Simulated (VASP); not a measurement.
The cell holds one C (graphite) bilayer, with vacuum along c.

Data:

```
C
1.0
    2.46533     0.00000     0.00000
   -1.23267     2.13504     0.00000
    0.00000     0.00000    19.19953
C
4
Direct
  0.00000   0.00000   0.41333
  0.66667   0.33333   0.41333
  0.00000   0.00000   0.58667
  0.33333   0.66667   0.58667
```

These are optB88-vdW, VASP's PBE PAW potentials (set 64) (plane waves; VASP) values and carry that method's errors. Numerical set-up: 500 eV cut-off, 24×24×1 Γ-centred mesh, first-order Methfessel-Paxton smearing of 0.10 eV, potentials C.

Problem. Predict its energy to cut it from the bulk, per area, work function, band gap (on the k-mesh).

Solution. 
```yaml
energy_to_cut_it_from_the_bulk_per_area: 28.4 meV/Å²
work_function: 4.47 eV
band gap (on the k-mesh): none (metal, semimetal or under 0.01 eV)
```

The cell is a sheet with vacuum, built from C (graphite).
